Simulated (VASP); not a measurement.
All values below come from PBEsol GGA, VASP's PBE PAW potentials (set 64) (plane waves; VASP 6.6.1). For the first row: Settings: 520 eV cut-off, 10×10×6 Γ-centred mesh, first-order Methfessel-Paxton smearing of 0.10 eV, potentials Te.

```csv
system,energy (eV/atom)
Te (trig),-3.5270
Te atom,-0.7043
```

Atoms are spin-polarised in a large box without symmetry, with the spin fixed by Hund's rule, and may not be in the lowest state of each functional; no zero-point energy is added.  Spin-orbit coupling is left out, which shifts such energies by up to tenths of an eV for the heavy elements here.

The references average (3×(-0.7043))/3 = -0.7043 eV, so the cohesive energy is -0.7043 − (-3.5270) = 2.823 eV/atom. Measured: 2.190 eV/atom at 0 K (as given by Kittel, Introduction to Solid State Physics (2005); 0 K, 1 atm; zero-point vibration energy not added).

The solid is elemental Te in its trigonal structure (space group P3_121).
